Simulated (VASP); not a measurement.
A cell of La (dhcp) near equilibrium:

```
CELL_PARAMETERS angstrom
      1.88721    -3.26874     0.00000
      1.88721     3.26874     0.00000
      0.00000     0.00000    12.06427
ATOMIC_POSITIONS crystal
  La 0.00000 0.00000 0.50000
  La 0.00000 0.00000 0.00000
  La 0.33333 0.66667 0.25000
  La 0.66667 0.33333 0.75000
```

These are PBE GGA, VASP's PBE PAW potentials (set 64) (plane waves; VASP 6.6.1) values and carry that method's errors.

| run | ΔE (meV/atom) | σxx | σyy | σzz | largest shear component, with its sign (GPa) | largest force (eV/Å) |
|---|---|---|---|---|---|---|
| as it is | 0.0 | 0.11 | 0.11 | 0.04 | 0.00 | 0.000 |
| after one change | 2.9 | 0.29 | -0.12 | 0.02 | 0.00 | 0.108 |
Stress is in GPa, positive when the cell is compressed.

Q: Which change was made?
A) atom 4 (La) moved by 0.200 Å along y
B) biaxial strain of +4.0 % in the yz plane
C) isotropic strain of -2.0 %
D) isotropic strain of -3.0 %

A: A, atom 4 (La) moved by 0.200 Å along y

The compound is La in the dhcp structure.
